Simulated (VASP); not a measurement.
These are PBE GGA, VASP's PBE PAW potentials (set 64) (plane waves; VASP) values and carry that method's errors.

A VASP calculation is set up with these files.

**INCAR**
```
ALGO  =  Normal
EDIFF  =  1E-6
EDIFFG  =  -0.02
ENCUT  =  500
GGA  =  PE
IBRION  =  2
ISIF  =  3
ISMEAR  =  1
LASPH  =  .TRUE.
LCHARG  =  .FALSE.
LMAXMIX  =  6
LREAL  =  .FALSE.
LWAVE  =  .FALSE.
NELM  =  100
NSW  =  40
PREC  =  Accurate
PSTRESS  =  100
SIGMA  =  0.1
SYSTEM  =  PtTe2
```

File KPOINTS:
```
Automatic
0
gamma
  9 9 6
```

### POSCAR
```
PtTe2
1
    2.0190904920    -3.4971667591     0.0000000000
    2.0190904920     3.4971667591     0.0000000000
    0.0000000000     0.0000000000     5.0580429875
Te Pt
2 1
Direct
  0.3333330000   0.6666670000   0.2678844503
  0.6666670000   0.3333330000   0.7321155497
  0.0000000000   0.0000000000   0.0000000000
```

POTCAR, in this order: Te Pt (PBE.64 set). Program: vasp_std.

Output

File OSZICAR:
```
       N       E                     dE             d eps       ncg     rms          rms(c)
DAV:   1     0.106903237301E+03    0.10690E+03   -0.93035E+03  1868   0.121E+03
DAV:   2    -0.955472571330E+01   -0.11646E+03   -0.11370E+03  2357   0.216E+02
DAV:   3    -0.137974548473E+02   -0.42427E+01   -0.42125E+01  2287   0.438E+01
DAV:   4    -0.138509715962E+02   -0.53517E-01   -0.53505E-01  2412   0.534E+00
DAV:   5    -0.138519829283E+02   -0.10113E-02   -0.10113E-02  2301   0.637E-01    0.136E+01
DAV:   6    -0.136130310783E+02    0.23895E+00   -0.22433E+00  1937   0.138E+01    0.903E+00
DAV:   7    -0.135191534608E+02    0.93878E-01   -0.58809E-01  1916   0.777E+00    0.386E+00
DAV:   8    -0.134955521947E+02    0.23601E-01   -0.69916E-02  1979   0.238E+00    0.934E-01
DAV:   9    -0.134937895222E+02    0.17627E-02   -0.93670E-03  2168   0.886E-01    0.418E-01
DAV:  10    -0.134938506113E+02   -0.61089E-04   -0.13210E-03  2169   0.258E-01    0.808E-02
DAV:  11    -0.134938341525E+02    0.16459E-04   -0.21364E-04  2147   0.123E-01    0.466E-02
DAV:  12    -0.134938388253E+02   -0.46728E-05   -0.12873E-05  2119   0.263E-02    0.390E-02
DAV:  13    -0.134938372543E+02    0.15710E-05   -0.52472E-06  2062   0.181E-02    0.737E-03
DAV:  14    -0.134938369310E+02    0.32333E-06   -0.17436E-06  1078   0.110E-02
   1 F= -.90354880E+01 E0= -.90358345E+01  d E =-.903549E+01
       N       E                     dE             d eps       ncg     rms          rms(c)
DAV:   1    -0.147706530961E+02   -0.12768E+01   -0.32841E+01  1972   0.529E+01    0.104E+01
DAV:   2    -0.132684580975E+02    0.15022E+01   -0.10054E+01  1902   0.298E+01    0.518E+00
DAV:   3    -0.129610111706E+02    0.30745E+00   -0.87905E-01  1951   0.102E+01    0.160E+00
DAV:   4    -0.129122635055E+02    0.48748E-01   -0.20286E-01  2000   0.254E+00    0.770E-01
DAV:   5    -0.129010688163E+02    0.11195E-01   -0.29518E-02  2154   0.145E+00    0.987E-01
DAV:   6    -0.129012635399E+02   -0.19472E-03   -0.61618E-03  1958   0.471E-01    0.495E-01
DAV:   7    -0.129010096808E+02    0.25386E-03   -0.12150E-03  2028   0.343E-01    0.280E-01
DAV:   8    -0.129010232444E+02   -0.13564E-04   -0.14654E-04  2328   0.853E-02    0.280E-02
DAV:   9    -0.129010158487E+02    0.73957E-05   -0.17722E-05  2182   0.397E-02    0.141E-02
DAV:  10    -0.129010153167E+02    0.53196E-06   -0.19447E-06  1224   0.958E-03
   2 F= -.89076352E+01 E0= -.89077799E+01  d E =0.127853E+00
       N       E                     dE             d eps       ncg     rms          rms(c)
DAV:   1    -0.141606670969E+02   -0.12597E+01   -0.14477E+01  1951   0.342E+01    0.593E+00
DAV:   2    -0.135027051388E+02    0.65796E+00   -0.36079E+00  1902   0.207E+01    0.395E+00
DAV:   3    -0.134028743849E+02    0.99831E-01   -0.31265E-01  1979   0.570E+00    0.195E+00
DAV:   4    -0.133806518803E+02    0.22223E-01   -0.50211E-02  1979   0.125E+00    0.953E-01
DAV:   5    -0.133746880620E+02    0.59638E-02   -0.20457E-02  2182   0.983E-01    0.796E-01
DAV:   6    -0.133749339570E+02   -0.24589E-03   -0.32404E-03  1986   0.542E-01    0.368E-01
DAV:   7    -0.133747606124E+02    0.17334E-03   -0.51743E-04  2014   0.232E-01    0.187E-01
DAV:   8    -0.133747346276E+02    0.25985E-04   -0.11324E-04  2035   0.598E-02    0.715E-02
DAV:   9    -0.133747347119E+02   -0.84356E-07   -0.24651E-06  2059   0.112E-02
   3 F= -.90788110E+01 E0= -.90791208E+01  d E =-.433230E-01
       N       E                     dE             d eps       ncg     rms          rms(c)
DAV:   1    -0.133716325090E+02    0.31021E-02   -0.15615E-03  1951   0.361E-01    0.635E-02
DAV:   2    -0.133715652677E+02    0.67241E-04   -0.43399E-04  1930   0.215E-01    0.320E-02
DAV:   3    -0.133715521173E+02    0.13150E-04   -0.38963E-05  1944   0.656E-02    0.173E-02
DAV:   4    -0.133715503845E+02    0.17328E-05   -0.76786E-06  1993   0.150E-02    0.539E-03
DAV:   5    -0.133715503063E+02    0.78157E-07   -0.17036E-06   958   0.112E-02
   4 F= -.90788342E+01 E0= -.90791404E+01  d E =-.433462E-01
       N       E                     dE             d eps       ncg     rms          rms(c)
DAV:   1    -0.133636035710E+02    0.79468E-02   -0.54257E-01  1895   0.520E+00    0.669E-01
DAV:   2    -0.133587816059E+02    0.48220E-02   -0.43690E-02  1923   0.204E+00    0.375E-01
DAV:   3    -0.133576618753E+02    0.11197E-02   -0.31059E-03  2182   0.581E-01    0.121E-01
DAV:   4    -0.133573661761E+02    0.29570E-03   -0.15692E-03  2035   0.234E-01    0.118E-01
DAV:   5    -0.133573597361E+02    0.64400E-05   -0.84722E-05  2294   0.786E-02    0.127E-01
DAV:   6    -0.133573615950E+02   -0.18589E-05   -0.50775E-06  2065   0.197E-02    0.760E-02
DAV:   7    -0.133573555817E+02    0.60133E-05   -0.15877E-05  1958   0.315E-02    0.796E-03
DAV:   8    -0.133573557449E+02   -0.16321E-06   -0.10921E-06  1021   0.772E-03
   5 F= -.90884341E+01 E0= -.90885938E+01  d E =-.959994E-02
       N       E                     dE             d eps       ncg     rms          rms(c)
DAV:   1    -0.133418458449E+02    0.15510E-01   -0.86370E-01  1881   0.658E+00    0.894E-01
DAV:   2    -0.133340325525E+02    0.78133E-02   -0.75344E-02  1930   0.266E+00    0.485E-01
DAV:   3    -0.133318931926E+02    0.21394E-02   -0.60847E-03  2189   0.818E-01    0.150E-01
DAV:   4    -0.133314186254E+02    0.47457E-03   -0.26721E-03  2014   0.306E-01    0.149E-01
DAV:   5    -0.133314027497E+02    0.15876E-04   -0.14505E-04  2287   0.105E-01    0.163E-01
DAV:   6    -0.133314069120E+02   -0.41623E-05   -0.84811E-06  2092   0.256E-02    0.987E-02
DAV:   7    -0.133313979165E+02    0.89955E-05   -0.25487E-05  1972   0.403E-02    0.105E-02
DAV:   8    -0.133313981173E+02   -0.20086E-06   -0.18012E-06  1296   0.984E-03
   6 F= -.90926643E+01 E0= -.90922502E+01  d E =-.138301E-01
       N       E                     dE             d eps       ncg     rms          rms(c)
DAV:   1    -0.133303327935E+02    0.10651E-02   -0.10966E-03  1902   0.235E-01    0.338E-02
DAV:   2    -0.133303224865E+02    0.10307E-04   -0.98420E-05  1937   0.966E-02    0.161E-02
DAV:   3    -0.133303196292E+02    0.28573E-05   -0.83833E-06  2175   0.302E-02    0.624E-03
DAV:   4    -0.133303191761E+02    0.45310E-06   -0.33899E-06  1845   0.109E-02
   7 F= -.90926692E+01 E0= -.90922362E+01  d E =-.138350E-01
```

File OUTCAR:
```
------------------------ aborting loop because EDIFF is reached ----------------------------------------
  FORCE on cell =-STRESS in cart. coord.  units (eV):
  Direction    XX          YY          ZZ          XY          YZ          ZX
  --------------------------------------------------------------------------------------
  Total        4.2969324      4.2969306      4.1817812      0.0000000     -0.0000000      0.0000000
  in kB      101.3989452    101.3989022     98.6816094      0.0000000     -0.0000000      0.0000000
  external PRESSURE =       0.4931522 kB  Pullay stress =     100.0000000 kB
  volume of cell :       67.89
      direct lattice vectors                 reciprocal lattice vectors
     1.997226708 -3.459297398  0.000000000     0.250347143 -0.144538021 -0.000000000
     1.997226708  3.459297398  0.000000000     0.250347143  0.144538021  0.000000000
    -0.000000000 -0.000000000  4.913493715    -0.000000000  0.000000000  0.203521172
  FREE ENERGIE OF THE ION-ELECTRON SYSTEM (eV)
  ---------------------------------------------------
  free  energy   TOTEN  =       -13.3303191761 eV

  energy  without entropy=      -13.3290201557  energy(sigma->0) =      -13.32988617
  enthalpy is  TOTEN    =        -9.0926691837 eV   P V=        4.2376499924

 reached required accuracy - stopping structural energy minimisation
```
(Selected blocks of OUTCAR.)

**CONTCAR**
```
PtTe2
   1.00000000000000
     1.9972267077892498   -3.4592973984052362    0.0000000000000000
     1.9972267077892498    3.4592973984052362    0.0000000000000000
    -0.0000000000000000   -0.0000000000000000    4.9134937154811809
  Te              Pt
     2     1
Direct
     0.3333330000000032    0.6666669999999968    0.2744781322533832
     0.6666669999999968    0.3333330000000032    0.7255218677466169
     0.0000000000000000    0.0000000000000000    0.0000000000000000
```

Energy and stress use the plane-wave basis of the starting cell.

The compound is PtTe2 in the 1T layered structure. This run relaxes it under an external pressure of 10 GPa. Symmetry was kept, so distortions that lower it aren't found.
